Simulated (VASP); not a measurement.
Calculation: PBE GGA, VASP's PBE PAW potentials (set 64) (plane waves; VASP).

VASP input:

**INCAR**
```
SYSTEM = Ag
PREC = Accurate
ENCUT = 400
EDIFF = 1E-8
NELM = 100
ALGO = Normal
LREAL = .FALSE.
LASPH = .TRUE.
ISMEAR = 1
SIGMA = 0.1
GGA = PE
LMAXMIX = 4
LWAVE = .FALSE.
LCHARG = .FALSE.
IBRION = 1
ISIF = 2
NSW = 30
EDIFFG = -0.001
```

File POSCAR:
```
Ag
1
    0.0000000000     2.0566790227     2.0566790227
    2.0566790227    -0.0000000000     2.0566790227
    2.0566790227     2.0566790227     0.0000000000
Ag
1
Direct
  0.0000000000   0.0000000000   0.0000000000
```

**KPOINTS**
```
Automatic mesh
0
Gamma
14 14 14
0 0 0
```

POTCAR, in this order: Ag (PBE.64 set). Program: vasp_std.

### Question
What will the output report for the number of irreducible k-points (NKPTS), largest plane-wave count, number of space-group operations, FFT grid (NGX, NGY, NGZ)?

### Answer

The number of irreducible k-points (NKPTS) is 104 and the largest plane-wave count comes out as 332. The number of space-group operations is 48 and the FFT grid (NGX, NGY, NGZ) is 20 × 20 × 20.

The compound is Ag in the fcc structure. This cell is one point of a volume scan, at 0.98 of the reference volume.
